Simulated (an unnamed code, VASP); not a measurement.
## One calculation of TaTeSe, two programs

```
Ta Se Te
1.0
     3.54917    0.00000    0.00000
    -1.77458    3.07367    0.00000
     0.00000    0.00000   24.50044
Ta Se Te
1 1 1
Direct
  0.00000 0.00000 0.26130
  0.33333 0.66667 0.32653
  0.66667 0.33333 0.18367
```

Alike in both runs: task single point; functional PBE; dispersion D3(BJ); k mesh 9 × 9 × 1; occupations gaussian, width 0.1 eV; no spin polarisation.

|  | VASP | unnamed code |
| --- | --- | --- |
| version | VASP 6.6.1 | unnamed code |
| potentials or method | VASP PAW PBE potentials, release 64 (Ta_pv, Se, Te) | scalar-relativistic, plane waves, PAW |
| plane-wave cutoff (eV) | 520 | 420 |
| valence electrons in the cell | 23 | 45 |

```csv
,VASP,unnamed code,unnamed code less VASP
gap on the k mesh at the Fermi level (eV),none,none,-
rms of the force components (eV/Å),0.045,0.044,-0.0011
"work function, face that differs most (eV)",4.59,4.68,+0.095
```

Atom by atom the forces differ by 0.011 eV/Å (rms over components). A gap of «none» marks a metal or a gap that the smearing closes. The functional is the same, so the differences come from potentials, cutoffs and numerics. The two sets of potentials don't hold the same shells in valence.

Spin-orbit coupling is left out, which matters for the levels of Ta, Te.
